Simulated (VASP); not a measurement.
Output of a VASP run:

### OSZICAR
```
       N       E                     dE             d eps       ncg     rms          rms(c)
DAV:   1     0.500949967329E+03    0.50095E+03   -0.25325E+04   808   0.210E+03
DAV:   2     0.473704409582E+02   -0.45358E+03   -0.44989E+03   800   0.530E+02
DAV:   3    -0.146025491094E+02   -0.61973E+02   -0.61516E+02   919   0.192E+02
DAV:   4    -0.169468875838E+02   -0.23443E+01   -0.23417E+01   873   0.438E+01
DAV:   5    -0.170269342307E+02   -0.80047E-01   -0.80043E-01  1213   0.751E+00    0.444E+00
DAV:   6    -0.168894545007E+02    0.13748E+00   -0.85928E-02  1026   0.335E+00    0.256E+00
DAV:   7    -0.168210106241E+02    0.68444E-01   -0.13128E-01   838   0.324E+00    0.240E-01
DAV:   8    -0.168233881842E+02   -0.23776E-02   -0.17858E-02   880   0.148E+00    0.915E-02
DAV:   9    -0.168239494133E+02   -0.56123E-03   -0.92220E-04  1135   0.208E-01    0.352E-02
DAV:  10    -0.168239688257E+02   -0.19412E-04   -0.59776E-05  1001   0.433E-02    0.719E-03
DAV:  11    -0.168239725156E+02   -0.36899E-05   -0.55232E-06   718   0.162E-02    0.237E-03
DAV:  12    -0.168239730958E+02   -0.58022E-06   -0.12435E-06   619   0.708E-03
   1 F= -.16823973E+02 E0= -.16823973E+02  d E =-.168240E+02
       N       E                     dE             d eps       ncg     rms          rms(c)
DAV:   1    -0.168249948109E+02   -0.10223E-02   -0.29532E-02   911   0.135E+00    0.175E-01
DAV:   2    -0.168244746212E+02    0.52019E-03   -0.18930E-03   911   0.711E-01    0.104E-01
DAV:   3    -0.168241478963E+02    0.32672E-03   -0.48420E-04  1088   0.383E-01    0.134E-02
DAV:   4    -0.168241589995E+02   -0.11103E-04   -0.21249E-04   888   0.153E-01    0.677E-03
DAV:   5    -0.168241575869E+02    0.14126E-05   -0.59411E-06   889   0.254E-02    0.348E-03
DAV:   6    -0.168241579484E+02   -0.36148E-06   -0.92859E-07   438   0.145E-02
   2 F= -.16824158E+02 E0= -.16824158E+02  d E =-.184853E-03
```

OUTCAR:
```
------------------------ aborting loop because EDIFF is reached ----------------------------------------
  FORCE on cell =-STRESS in cart. coord.  units (eV):
  Direction    XX          YY          ZZ          XY          YZ          ZX
  --------------------------------------------------------------------------------------
  Total        0.0485605     -0.0630916     -0.0630916      0.0000000      0.0000000      0.0000000
  in kB        0.5547759     -0.7207847     -0.7207847      0.0000000      0.0000000      0.0000000
  external PRESSURE =      -0.2955979 kB  Pullay stress =       0.0000000 kB
  volume of cell :      140.24
      direct lattice vectors                 reciprocal lattice vectors
     6.309111692  0.000000000  0.000000000     0.158500919  0.000000000  0.000000000
     0.000000000  4.714700230  0.000000000     0.000000000  0.212102562  0.000000000
     0.000000000  0.000000000  4.714700230     0.000000000  0.000000000  0.212102562
 POSITION                                       TOTAL-FORCE (eV/Angst)
 -----------------------------------------------------------------------------------
      6.30911      0.00000      4.71470        -0.000000     -0.000000     -0.000000
      1.57728      4.71470      2.35735         0.000000     -0.000000     -0.000000
      3.15456      2.35735      2.35735        -0.000000      0.000000      0.000000
      4.73183      2.35735      0.00000         0.000000     -0.000000      0.000000
 -----------------------------------------------------------------------------------
    total drift:                                0.000000      0.000000     -0.000000
  FREE ENERGIE OF THE ION-ELECTRON SYSTEM (eV)
  ---------------------------------------------------
  free  energy   TOTEN  =       -16.8241579484 eV

  energy  without entropy=      -16.8241579224  energy(sigma->0) =      -16.82415794

 reached required accuracy - stopping structural energy minimisation
```
(Selected blocks of OUTCAR.)

POSCAR:
```
Sn
1
    6.2998869913    -0.0000000000     0.0000000000
   -0.0000000000     4.7168590620     0.0000000000
    0.0000000000     0.0000000000     4.7168590620
Sn
4
Direct
  0.0000000000   0.0000000000   0.0000000000
  0.2500000000   0.0000000000   0.5000000000
  0.5000000000   0.5000000000   0.5000000000
  0.7500000000   0.5000000000   0.0000000000
```

Reconstruct the remaining input files.

This is not unique; one that fits is the input of the run itself, PBEsol GGA, plane waves, VASP's PBE PAW potentials (set 64).

**INCAR**
```
# general
SYSTEM  = Sn
PREC    = Accurate
ENCUT   = 400   # plane-wave cut-off (eV)
LREAL   = .False.   # projection in real space or not
LASPH   = .True.   # aspherical one-centre terms

# electronic loop
EDIFF   = 1E-6   # SCF stop (eV)
NELM    = 100
ALGO    = Normal
LMAXMIX = 4   # l cut-off of mixed one-centre charges

# smearing
ISMEAR  = 0
SIGMA   = 0.05

# functional
GGA     = PS   # PBEsol

# ions
IBRION  = 2
NSW     = 60   # most ionic steps
ISIF    = 3
EDIFFG  = -0.02   # ionic stop

# output
LWAVE   = .False.
LCHARG  = .False.
```

File KPOINTS:
```
Automatic mesh
0
Gamma
3 4 4
0 0 0
```

POTCAR, in this order: Sn_d (PBE.64 set). Program: vasp_std.

The compound is Sn in a four-atom cell derived from the diamond structure (grey tin, stable below 13 °C). This run relaxes it, but the cell is tetragonally distorted (I4_1/amd): its edges end at 6.309 and 4.715 Å, where the cubic structure has a ratio of √2. Real grey tin is cubic; the distortion is most likely an artefact of the coarse 3×4×4 k-mesh, which lacks cubic symmetry. Symmetry was kept, so distortions that lower it aren't found. The start is the result of an earlier pass.
